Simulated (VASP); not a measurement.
VASP runs on Bi₂TeSe₂ (space group R-3m) share one base input (LDA (Ceperley-Alder, Perdew-Zunger), plane waves, VASP's LDA PAW potentials (set 64)) and change the settings named in each case.

**POSCAR**
```
Bi2TeSe2
1
    2.0915000000     1.2075280000     9.7123330000
   -2.0915000000     1.2075280000     9.7123330000
    0.0000000000    -2.4150560000     9.7123330000
Bi Se Te
2 2 1
Direct
  0.3980600000   0.3980600000   0.3980600000
  0.6019400000   0.6019400000   0.6019400000
  0.2116000000   0.2116000000   0.2116000000
  0.7884000000   0.7884000000   0.7884000000
  0.0000000000   0.0000000000   0.0000000000
```

INCAR:
```
ALGO = Normal
EDIFF = 1E-6
ENCUT = 300
ISIF = 2
ISMEAR = -1
LASPH = .TRUE.
LCHARG = .FALSE.
LMAXMIX = 4
LREAL = .FALSE.
LWAVE = .FALSE.
NELM = 100
PREC = Accurate
SIGMA = 0.1
SYSTEM = Bi2TeSe2
```

KPOINTS:
```
kpoints
0
gamma
4 4 4
0 0 0
```

POTCAR, in this order: Bi_d Se Te (LDA.64 set). Program: vasp_std.

```
change                                                                                                                                                  E(σ→0) (eV/atom)  pressure (GPa)  largest force (eV/Å)    −TS (eV)
------------------------------------------------------------------------------------------------------------------------------------------------------  ----------------  --------------  --------------------  ----------
base run                                                                                                                                                         -4.4697            0.23                 1.778     -0.0055
GGA = PS, POTCAR Bi_d Se Te (PBE.64 set)                                                                                                                         -4.1988      (withheld)            (withheld)  (withheld)
GGA_COMPAT = .FALSE., LNONCOLLINEAR = .TRUE., LSORBIT = .TRUE., MAGMOM = 0.0 0.0 0.0 0.0 0.0 0.0 0.0 0.0 0.0 0.0 0.0 0.0 0.0 0.0 0.0, program vasp_ncl           -4.7661            0.55                 1.682     -0.0216
KPOINTS 5×5×5 Γ-centred mesh                                                                                                                                     -4.4680      (withheld)            (withheld)  (withheld)
```

Problem. Fill in the missing entries.

Solution. 
- KPOINTS 5×5×5 Γ-centred mesh, pressure (GPa): 0.28
- KPOINTS 5×5×5 Γ-centred mesh, largest force (eV/Å): 1.756
- KPOINTS 5×5×5 Γ-centred mesh, −TS (eV): -0.0037
- GGA = PS, POTCAR Bi_d Se Te (PBE.64 set), pressure (GPa): 1.56
- GGA = PS, POTCAR Bi_d Se Te (PBE.64 set), largest force (eV/Å): 1.785
- GGA = PS, POTCAR Bi_d Se Te (PBE.64 set), −TS (eV): -0.0049

Energies of different potentials or functionals have different zeros.  Unless said otherwise, spin-orbit coupling is left out, though it shifts the bands of the heavy elements here. At 300 eV the pressure can carry a Pulay error. The k-mesh is coarse: going from 4×4×4 to 5×5×5 moves the largest force and −TS by more than going from LDA to PBEsol does, so the functional's effect on these two isn't resolved here.

Left out are runs that ran out of time, are held back, or changed the cell or the kind of run, fixed moments of cells without a moment, rows past the twelfth, gaps on odd meshes, pressures of charged cells and columns that move by less than the noise.

The structure comes from a measured Bi2TeSe2 entry of the Crystallography Open Database, whose conditions weren't checked. The cell was not relaxed at this level, forces remain on its atoms.
